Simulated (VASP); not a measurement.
These are PBE GGA, VASP's PBE PAW potentials (set 64) (plane waves; VASP 6.6.1) values and carry that method's errors.

VASP ran on this input.

**INCAR**
```
# general
SYSTEM  = B31N32
PREC    = Normal
ENCUT   = 400   # plane-wave cut-off (eV)
LREAL   = Auto   # projection in real space or not
LASPH   = T
ISYM    = 0
NELECT  = 254.0

# electronic loop
EDIFF   = 1E-5   # SCF stop (eV)
NELM    = 100
NELMIN  = 4
ALGO    = Fast

# smearing
ISMEAR  = 0   # Gaussian
SIGMA   = 0.05   # width (eV)

# functional
GGA     = PE

# spin
ISPIN   = 2   # spin-polarised
MAGMOM  = 63*0.0317
NUPDOWN = 2

# ions
IBRION  = 2   # conjugate gradients
NSW     = 60   # most ionic steps
ISIF    = 2
EDIFFG  = -0.03

# output
LWAVE   = T
LCHARG  = F
LORBIT  = 10
```

**POSCAR**
```
B31N32
1.0
  7.2488848259   0.0000000000   0.0000000000
  0.0000000000   7.2488848259   0.0000000000
  0.0000000000   0.0000000000   7.2488848259
B N
31 32
direct
  0.5000000000   0.0000000000   0.0000000000
  0.7500000000   0.2500000000   0.0000000000
  0.7500000000   0.0000000000   0.2500000000
  0.0000000000   0.0000000000   0.0000000000
  0.2500000000   0.2500000000   0.0000000000
  0.5000000000   0.5000000000   0.0000000000
  0.7500000000   0.7500000000   0.0000000000
  0.2500000000   0.0000000000   0.2500000000
  0.5027990000   0.2568010000   0.2518910000
  0.7431490000   0.4940840000   0.2509450000
  0.5000000000   0.0000000000   0.5000000000
  0.7441190000   0.2469870000   0.4942700000
  0.7500000000   0.0000000000   0.7500000000
  0.0000000000   0.5000000000   0.0000000000
  0.2500000000   0.7500000000   0.0000000000
  0.0000000000   0.2500000000   0.2500000000
  0.2494390000   0.5006050000   0.2510590000
  0.5020570000   0.7566080000   0.2529940000
  0.0000000000   0.0000000000   0.5000000000
  0.2433970000   0.2446250000   0.4964780000
  0.7539510000   0.7458770000   0.4992010000
  0.2500000000   0.0000000000   0.7500000000
  0.4990230000   0.2521100000   0.7493740000
  0.7498040000   0.4956120000   0.7454940000
  0.0000000000   0.7500000000   0.2500000000
  0.0000000000   0.5000000000   0.5000000000
  0.2433220000   0.7557970000   0.4964760000
  0.0000000000   0.2500000000   0.7500000000
  0.2499470000   0.4936110000   0.7434810000
  0.5057240000   0.7504860000   0.7502920000
  0.0000000000   0.7500000000   0.7500000000
  0.6250000000   0.1250000000   0.1250000000
  0.8750000000   0.3750000000   0.1250000000
  0.8750000000   0.1250000000   0.3750000000
  0.1250000000   0.1250000000   0.1250000000
  0.3787780000   0.3756750000   0.1202730000
  0.6279950000   0.6183040000   0.1251820000
  0.8750000000   0.8750000000   0.1250000000
  0.3797080000   0.1264600000   0.3743830000
  0.6183380000   0.3700150000   0.3770100000
  0.8773430000   0.6298060000   0.3716110000
  0.6318420000   0.1194690000   0.6291040000
  0.8806610000   0.3780770000   0.6289370000
  0.8750000000   0.1250000000   0.8750000000
  0.1250000000   0.6250000000   0.1250000000
  0.3750000000   0.8750000000   0.1250000000
  0.1259300000   0.3751480000   0.3750930000
  0.3685730000   0.6208280000   0.3717210000
  0.6276320000   0.8746890000   0.3769150000
  0.1250000000   0.1250000000   0.6250000000
  0.3799040000   0.3682310000   0.6198080000
  0.6221070000   0.6255510000   0.6196640000
  0.8750000000   0.8750000000   0.6250000000
  0.3750000000   0.1250000000   0.8750000000
  0.6305630000   0.3752700000   0.8810440000
  0.8750000000   0.6250000000   0.8750000000
  0.1250000000   0.8750000000   0.3750000000
  0.1243460000   0.6199750000   0.6187610000
  0.3711040000   0.8732700000   0.6240880000
  0.1250000000   0.3750000000   0.8750000000
  0.3687540000   0.6221390000   0.8687360000
  0.6250000000   0.8750000000   0.8750000000
  0.1250000000   0.8750000000   0.8750000000
```

### KPOINTS
```
Automatic mesh
0
Gamma
1 1 1
0 0 0
```

POTCAR, in this order: B N (PBE.64 set). Program: vasp_gam.

What VASP printed:

### OSZICAR
```
...
   6 F= -.53384395E+03 E0= -.53382929E+03  d E =-.614043E-01  mag=     2.0000
       N       E                     dE             d eps       ncg     rms          rms(c)
DAV:   1    -0.533847841921E+03   -0.38939E-02   -0.96389E-01   720   0.259E+00    0.372E-01
RMM:   2    -0.533848739601E+03   -0.89768E-03   -0.21278E-02   640   0.365E-01    0.699E-01
RMM:   3    -0.533848908597E+03   -0.16900E-03   -0.35462E-03   640   0.153E-01    0.313E-01
RMM:   4    -0.533849384188E+03   -0.47559E-03   -0.23236E-03   642   0.874E-02    0.544E-01
RMM:   5    -0.533848574188E+03    0.81000E-03   -0.54048E-04   640   0.629E-02    0.623E-02
RMM:   6    -0.533848742061E+03   -0.16787E-03   -0.23059E-04   617   0.324E-02    0.184E-01
RMM:   7    -0.533848675361E+03    0.66700E-04   -0.57841E-05   507   0.205E-02    0.742E-02
RMM:   8    -0.533848672899E+03    0.24612E-05   -0.27192E-05   424   0.101E-02
   7 F= -.53384867E+03 E0= -.53383460E+03  d E =-.661280E-01  mag=     2.0000
       N       E                     dE             d eps       ncg     rms          rms(c)
DAV:   1    -0.533858923972E+03   -0.10249E-01   -0.51805E+00   656   0.627E+00    0.621E-01
RMM:   2    -0.533864000908E+03   -0.50769E-02   -0.96062E-02   640   0.833E-01    0.881E-01
RMM:   3    -0.533864884606E+03   -0.88370E-03   -0.13527E-02   640   0.310E-01    0.376E-01
RMM:   4    -0.533866788083E+03   -0.19035E-02   -0.65599E-03   641   0.162E-01    0.104E+00
RMM:   5    -0.533863698411E+03    0.30897E-02   -0.27234E-03   643   0.124E-01    0.228E-01
RMM:   6    -0.533864092027E+03   -0.39362E-03   -0.94319E-04   642   0.733E-02    0.120E-01
RMM:   7    -0.533864148664E+03   -0.56637E-04   -0.23334E-04   630   0.331E-02    0.165E-01
RMM:   8    -0.533864114243E+03    0.34421E-04   -0.14099E-04   582   0.223E-02    0.132E-01
RMM:   9    -0.533864095078E+03    0.19165E-04   -0.47807E-05   475   0.199E-02    0.629E-02
RMM:  10    -0.533864111345E+03   -0.16267E-04   -0.35073E-05   448   0.114E-02    0.789E-02
RMM:  11    -0.533864105143E+03    0.62021E-05   -0.21284E-05   415   0.988E-03
   8 F= -.53386411E+03 E0= -.53384854E+03  d E =-.154322E-01  mag=     2.0000
       N       E                     dE             d eps       ncg     rms          rms(c)
DAV:   1    -0.533864716289E+03   -0.60494E-03   -0.17084E-01   736   0.114E+00    0.113E-01
RMM:   2    -0.533864883477E+03   -0.16719E-03   -0.32052E-03   640   0.152E-01    0.147E-01
RMM:   3    -0.533864916506E+03   -0.33029E-04   -0.44814E-04   641   0.565E-02    0.651E-02
RMM:   4    -0.533864952632E+03   -0.36127E-04   -0.19013E-04   626   0.282E-02    0.159E-01
RMM:   5    -0.533864883615E+03    0.69017E-04   -0.77514E-05   558   0.208E-02    0.482E-02
RMM:   6    -0.533864889643E+03   -0.60283E-05   -0.31438E-05   436   0.130E-02
   9 F= -.53386489E+03 E0= -.53384957E+03  d E =-.162167E-01  mag=     2.0000
       N       E                     dE             d eps       ncg     rms          rms(c)
DAV:   1    -0.533867508189E+03   -0.26246E-02   -0.98917E-01   664   0.283E+00    0.372E-01
RMM:   2    -0.533868624488E+03   -0.11163E-02   -0.24161E-02   640   0.399E-01    0.696E-01
RMM:   3    -0.533868700204E+03   -0.75716E-04   -0.40773E-03   641   0.164E-01    0.304E-01
RMM:   4    -0.533868771006E+03   -0.70801E-04   -0.19079E-03   641   0.843E-02    0.360E-01
RMM:   5    -0.533868491993E+03    0.27901E-03   -0.56992E-04   641   0.586E-02    0.182E-01
RMM:   6    -0.533868463182E+03    0.28811E-04   -0.21659E-04   624   0.337E-02    0.701E-02
RMM:   7    -0.533868504443E+03   -0.41261E-04   -0.90900E-05   588   0.218E-02    0.143E-01
RMM:   8    -0.533868453368E+03    0.51075E-04   -0.45162E-05   472   0.143E-02    0.465E-02
RMM:   9    -0.533868467065E+03   -0.13697E-04   -0.16336E-05   401   0.110E-02    0.487E-02
RMM:  10    -0.533868463133E+03    0.39325E-05   -0.85242E-06   390   0.631E-03
  10 F= -.53386846E+03 E0= -.53385187E+03  d E =-.357349E-02  mag=     2.0000
       N       E                     dE             d eps       ncg     rms          rms(c)
DAV:   1    -0.533868614674E+03   -0.14761E-03   -0.31942E-02   720   0.508E-01    0.681E-02
RMM:   2    -0.533868648465E+03   -0.33791E-04   -0.77450E-04   640   0.720E-02    0.133E-01
RMM:   3    -0.533868650493E+03   -0.20288E-05   -0.13858E-04   630   0.301E-02    0.547E-02
RMM:   4    -0.533868652269E+03   -0.17752E-05   -0.57812E-05   490   0.150E-02
  11 F= -.53386865E+03 E0= -.53385230E+03  d E =-.376263E-02  mag=     2.0000
       N       E                     dE             d eps       ncg     rms          rms(c)
DAV:   1    -0.533870013415E+03   -0.13629E-02   -0.42105E-01   672   0.182E+00    0.282E-01
RMM:   2    -0.533870514184E+03   -0.50077E-03   -0.11027E-02   640   0.259E-01    0.553E-01
RMM:   3    -0.533870498736E+03    0.15449E-04   -0.19372E-03   640   0.111E-01    0.222E-01
RMM:   4    -0.533870609972E+03   -0.11124E-03   -0.98558E-04   645   0.588E-02    0.308E-01
RMM:   5    -0.533870405294E+03    0.20468E-03   -0.35618E-04   642   0.449E-02    0.135E-01
RMM:   6    -0.533870430170E+03   -0.24877E-04   -0.13305E-04   596   0.260E-02    0.113E-01
RMM:   7    -0.533870410723E+03    0.19447E-04   -0.35008E-05   451   0.145E-02    0.711E-02
RMM:   8    -0.533870402539E+03    0.81840E-05   -0.98339E-06   393   0.765E-03
  12 F= -.53387040E+03 E0= -.53385278E+03  d E =-.175027E-02  mag=     2.0000
       N       E                     dE             d eps       ncg     rms          rms(c)
DAV:   1    -0.533870426560E+03   -0.15837E-04   -0.72921E-03   752   0.239E-01    0.432E-02
RMM:   2    -0.533870435313E+03   -0.87536E-05   -0.21973E-04   638   0.361E-02    0.778E-02
RMM:   3    -0.533870437018E+03   -0.17049E-05   -0.40353E-05   454   0.158E-02    0.336E-02
RMM:   4    -0.533870439838E+03   -0.28199E-05   -0.20770E-05   407   0.850E-03
  13 F= -.53387044E+03 E0= -.53385266E+03  d E =-.178757E-02  mag=     2.0000
       N       E                     dE             d eps       ncg     rms          rms(c)
DAV:   1    -0.533871210424E+03   -0.77341E-03   -0.22933E-01   672   0.135E+00    0.324E-01
RMM:   2    -0.533871500559E+03   -0.29014E-03   -0.10535E-02   640   0.229E-01    0.661E-01
RMM:   3    -0.533871429335E+03    0.71224E-04   -0.23278E-03   641   0.114E-01    0.267E-01
RMM:   4    -0.533871461465E+03   -0.32130E-04   -0.10629E-03   642   0.594E-02    0.270E-01
RMM:   5    -0.533871317635E+03    0.14383E-03   -0.19395E-04   633   0.397E-02    0.482E-02
RMM:   6    -0.533871338193E+03   -0.20558E-04   -0.68998E-05   525   0.168E-02    0.717E-02
RMM:   7    -0.533871334767E+03    0.34260E-05   -0.22285E-05   414   0.109E-02
  14 F= -.53387133E+03 E0= -.53385278E+03  d E =-.894929E-03  mag=     2.0000
       N       E                     dE             d eps       ncg     rms          rms(c)
DAV:   1    -0.533871345256E+03   -0.70637E-05   -0.32259E-03   752   0.158E-01    0.487E-02
RMM:   2    -0.533871355960E+03   -0.10704E-04   -0.20279E-04   637   0.304E-02    0.123E-01
RMM:   3    -0.533871347921E+03    0.80393E-05   -0.59477E-05   487   0.174E-02    0.482E-02
RMM:   4    -0.533871347044E+03    0.87689E-06   -0.22910E-05   402   0.865E-03
  15 F= -.53387135E+03 E0= -.53385271E+03  d E =-.907206E-03  mag=     2.0000
       N       E                     dE             d eps       ncg     rms          rms(c)
DAV:   1    -0.533871732743E+03   -0.38482E-03   -0.13791E-01   648   0.104E+00    0.198E-01
RMM:   2    -0.533871957275E+03   -0.22453E-03   -0.43375E-03   640   0.157E-01    0.420E-01
RMM:   3    -0.533871916786E+03    0.40489E-04   -0.92460E-04   641   0.724E-02    0.163E-01
RMM:   4    -0.533872051077E+03   -0.13429E-03   -0.53508E-04   637   0.411E-02    0.282E-01
RMM:   5    -0.533871861610E+03    0.18947E-03   -0.13390E-04   597   0.312E-02    0.346E-02
RMM:   6    -0.533871895372E+03   -0.33762E-04   -0.49492E-05   476   0.148E-02    0.658E-02
RMM:   7    -0.533871891623E+03    0.37492E-05   -0.12216E-05   398   0.894E-03
  16 F= -.53387189E+03 E0= -.53385285E+03  d E =-.544579E-03  mag=     2.0000
```

**OUTCAR**
```
------------------------ aborting loop because EDIFF is reached ----------------------------------------
  FORCE on cell =-STRESS in cart. coord.  units (eV):
  Direction    XX          YY          ZZ          XY          YZ          ZX
  --------------------------------------------------------------------------------------
  Total        3.4783073      4.2461523      3.5045994      0.0118412     -0.0325438     -0.0611247
  in kB       14.6306943     17.8604562     14.7412857      0.0498072     -0.1368878     -0.2571067
  external PRESSURE =      15.7441454 kB  Pullay stress =       0.0000000 kB
  volume of cell :      380.90
      direct lattice vectors                 reciprocal lattice vectors
     7.248884826  0.000000000  0.000000000     0.137952254  0.000000000  0.000000000
     0.000000000  7.248884826  0.000000000     0.000000000  0.137952254  0.000000000
     0.000000000  0.000000000  7.248884826     0.000000000  0.000000000  0.137952254
  FREE ENERGIE OF THE ION-ELECTRON SYSTEM (eV)
  ---------------------------------------------------
  free  energy   TOTEN  =      -533.8718916231 eV

  energy  without entropy=     -533.8338002586  energy(sigma->0) =     -533.85284594

 total charge

# of ion       s       p       d       tot
------------------------------------------
    1        0.683   1.387   0.000   2.070
    2        0.675   1.361   0.000   2.035
    3        0.675   1.361   0.000   2.036
    4        0.674   1.360   0.000   2.034
    5        0.675   1.361   0.000   2.036
    6        0.674   1.363   0.000   2.037
    7        0.675   1.361   0.000   2.036
    8        0.675   1.361   0.000   2.036
    9        0.678   1.374   0.000   2.053
   10        0.678   1.372   0.000   2.050
   11        0.674   1.363   0.000   2.037
   12        0.678   1.373   0.000   2.052
   13        0.675   1.361   0.000   2.036
   14        0.682   1.385   0.000   2.067
   15        0.675   1.361   0.000   2.035
   16        0.675   1.362   0.000   2.036
   17        0.678   1.371   0.000   2.049
   18        0.678   1.374   0.000   2.052
   19        0.683   1.387   0.000   2.070
   20        0.678   1.374   0.000   2.052
   21        0.678   1.374   0.000   2.052
   22        0.675   1.361   0.000   2.036
   23        0.678   1.373   0.000   2.052
   24        0.678   1.372   0.000   2.050
   25        0.675   1.361   0.000   2.036
   26        0.674   1.363   0.000   2.037
   27        0.678   1.373   0.000   2.052
   28        0.675   1.361   0.000   2.036
   29        0.678   1.372   0.000   2.050
   30        0.678   1.374   0.000   2.052
   31        0.675   1.361   0.000   2.035
   32        1.227   2.707   0.000   3.934
   33        1.227   2.705   0.000   3.932
   34        1.227   2.707   0.000   3.934
   35        1.224   2.718   0.000   3.942
   36        1.223   2.714   0.000   3.937
   37        1.223   2.714   0.000   3.937
   38        1.224   2.718   0.000   3.942
   39        1.223   2.714   0.000   3.937
   40        1.243   2.664   0.000   3.907
   41        1.223   2.714   0.000   3.937
   42        1.223   2.714   0.000   3.937
   43        1.223   2.715   0.000   3.937
   44        1.224   2.718   0.000   3.942
   45        1.227   2.705   0.000   3.932
   46        1.227   2.707   0.000   3.934
   47        1.223   2.715   0.000   3.937
   48        1.243   2.664   0.000   3.907
   49        1.223   2.715   0.000   3.937
   50        1.227   2.707   0.000   3.934
   51        1.243   2.665   0.000   3.908
   52        1.243   2.666   0.000   3.908
   53        1.227   2.707   0.000   3.934
   54        1.227   2.707   0.000   3.934
   55        1.223   2.714   0.000   3.937
   56        1.227   2.705   0.000   3.932
   57        1.227   2.707   0.000   3.933
   58        1.223   2.714   0.000   3.937
   59        1.223   2.715   0.000   3.937
   60        1.227   2.705   0.000   3.932
   61        1.223   2.714   0.000   3.937
   62        1.227   2.707   0.000   3.934
   63        1.224   2.718   0.000   3.942
--------------------------------------------------
tot         60.240 128.995   0.000 189.235

 magnetization (x)

# of ion       s       p       d       tot
------------------------------------------
    1       -0.001   0.008   0.000   0.007
    2       -0.001  -0.002   0.000  -0.002
    3       -0.001  -0.002   0.000  -0.002
    4       -0.000  -0.000   0.000  -0.001
    5       -0.001  -0.002   0.000  -0.002
    6       -0.000  -0.001   0.000  -0.001
    7       -0.001  -0.002   0.000  -0.002
    8       -0.001  -0.002   0.000  -0.002
    9       -0.002  -0.004   0.000  -0.006
   10       -0.002  -0.004   0.000  -0.006
   11       -0.000  -0.001   0.000  -0.001
   12       -0.002  -0.004   0.000  -0.006
   13       -0.001  -0.002   0.000  -0.002
   14       -0.001   0.008   0.000   0.008
   15       -0.001  -0.002   0.000  -0.002
   16       -0.001  -0.002   0.000  -0.002
   17       -0.002  -0.004   0.000  -0.006
   18       -0.002  -0.004   0.000  -0.006
...
```
(Selected blocks of OUTCAR.)

**CONTCAR**
```
B31N32
   1.00000000000000
     7.2488848259000003    0.0000000000000000    0.0000000000000000
     0.0000000000000000    7.2488848259000003    0.0000000000000000
     0.0000000000000000    0.0000000000000000    7.2488848259000003
  B               N
    31    32
Direct
     0.4999768222179429    0.9994455199949517    0.9994002127721703
     0.7497518242877721    0.2497543312986256    0.9989740598153556
     0.7499092360251821    0.9991137012649320    0.2495603568780436
     0.9999720404081294    0.9994702732282263    0.9994289408077139
     0.2502014152648709    0.2496576975055727    0.9998847748251704
     0.4999972846825104    0.4994621521505703    0.9994678204835064
     0.7497976055537466    0.7491648146955997    0.9998409866582819
     0.2501123480024939    0.9998043012184725    0.2495569822257828
     0.5014179572641462    0.2515314832731174    0.2517223768008513
     0.7474825780608552    0.4980869211479134    0.2519772699545233
     0.4999807888076649    0.9995007738093605    0.4993758734422584
     0.7477209484506980    0.2515937401872368    0.4980268625867252
     0.7498498916573069    0.9998819494944564    0.7492084694981094
     0.0000123430057927    0.4994135666994544    0.9994458619482881
     0.2502628540524224    0.7491901275587074    0.9990199316621108
     0.0004503459292630    0.2497194782973469    0.2496602221561206
     0.2525685469961876    0.5006813665864236    0.2520746492648905
     0.4986942893172890    0.7473897618774040    0.2517246861794890
     0.0000538345301750    0.9994955291966452    0.4994103899282526
     0.2522675592471645    0.2516153413754783    0.5009275180315788
     0.7477017574536461    0.7473621367188070    0.5008091250426925
     0.2501526073211034    0.9990835637238074    0.7493070326302116
     0.4985223518711829    0.2516792104580589    0.7470988219267392
     0.7474198429412078    0.5007834666275726    0.7468287357622687
     0.9995981450286548    0.7491593443426878    0.2497317918325974
     0.9999805529664517    0.4994783557239444    0.4994787724177339
     0.2524004979802927    0.7472864599944644    0.4981260607169700
     0.9995743263023559    0.2497501403316583    0.7492043717859188
     0.2526228257277358    0.4980584357150346    0.7469272490640626
     0.5014163412916763    0.7473669095344357    0.7472037710296198
     0.0004274716406546    0.7491858277143545    0.7491823784426594
     0.6255528696285217    0.1229069504833726    0.1227867967615145
     0.8765079835272480    0.3739127372376899    0.1229637708679305
     0.8766539995546029    0.1229161587470781    0.3738059110588856
     0.1249503336513241    0.1245130083729888    0.1244500943918401
     0.3752813568539726    0.3746298809447174    0.1247716925255554
     0.6247446507236087    0.6242063965544248    0.1247768272624614
     0.8750141934694153    0.8744135433050825    0.1244254873018435
     0.3751550396327943    0.1246469497839119    0.3745928538327214
     0.6361903654704806    0.3627821827763540    0.3631572985808351
     0.8746472793036322    0.6242430735673822    0.3747466857231591
     0.6248090851855335    0.1246405414363117    0.6241896130212217
     0.8746444875897199    0.3747422578440189    0.6241590893386896
     0.8749673430131751    0.1245417349345397    0.8743865013444737
     0.1235231290486324    0.6249599441425745    0.1230124327539096
     0.3744268431937038    0.8759869961707275    0.1228110879673919
     0.1253212043006608    0.3747094698908050    0.3747553949672226
     0.3639283592718125    0.6360878282116530    0.3632492123407629
     0.6248072992033146    0.8743939920334873    0.3746119496216200
     0.1233539403278295    0.1229280488629742    0.6249849134374602
     0.3637993701384224    0.3628630063799966    0.6356150266018094
     0.6361759870973592    0.6361163865591983    0.6355905762681788
     0.8765787669131687    0.8760410407256621    0.6249260178638286
     0.3744043071345122    0.1228853616658941    0.8760423386457151
     0.6246648544681367    0.3747530651460665    0.8741039025052697
     0.8764672508179675    0.6250344416433842    0.8758758166952242
     0.1234759555775091    0.8759445942226419    0.3738953430448610
     0.1253838813221544    0.6241957529619682    0.6241606501680176
     0.3752247361935329    0.8743684802174206    0.6242765266371557
     0.1235438577942216    0.3739209591998667    0.8759640589707501
     0.3753049786257235    0.6242073282373937    0.8741574875703892
     0.6255483796961718    0.8760150117079268    0.8760049820342910
     0.1249596769845761    0.8744361942871863    0.8744483033243255
```

At this cut-off the stress carries a Pulay error, which pulls relaxed volumes low. The cell is charged, with a uniform compensating background. The supercell is sampled at Γ alone, which is coarse: total energies, pressure and levels can be off, energies of defects by several tenths of an eV.

The cell is a supercell with a defect, built from BN (zinc blende): vac_B, charge -1. It was run as a triplet. The smearing spreads one minority-spin electron over the vacancy's threefold level (hence the entropy term of 0.038 eV), and the four nitrogen neighbours end nearly equivalent. A Jahn–Teller distortion, which whole occupations would favour, may thus be suppressed.
